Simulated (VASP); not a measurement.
Consider the following.

```
Ir
1.0
    0.00000     1.94821     1.87979
    1.96018     0.00000     1.87979
    1.96018     1.94821     0.00000
Ir
1
Cartesian
  0.00000   0.00000   0.00000
```

Method: PBE GGA, VASP's PBE PAW potentials (set 64) (plane waves; VASP). Run with 400 eV cut-off, 15×15×15 Γ-centred mesh, first-order Methfessel-Paxton smearing of 0.10 eV, potentials Ir.

### Question
Give the stress tensor in GPa (positive for a compressed cell).

### Answer

```
-1.50   0.00   0.00
 0.00   0.88   0.00
 0.00   0.00  13.37
```
The pressure is its mean diagonal, 4.25 GPa.

The compound is Ir in the fcc structure. The cell was not relaxed at this level; the lattice is strained from cubic to orthorhombic (Fmmm).
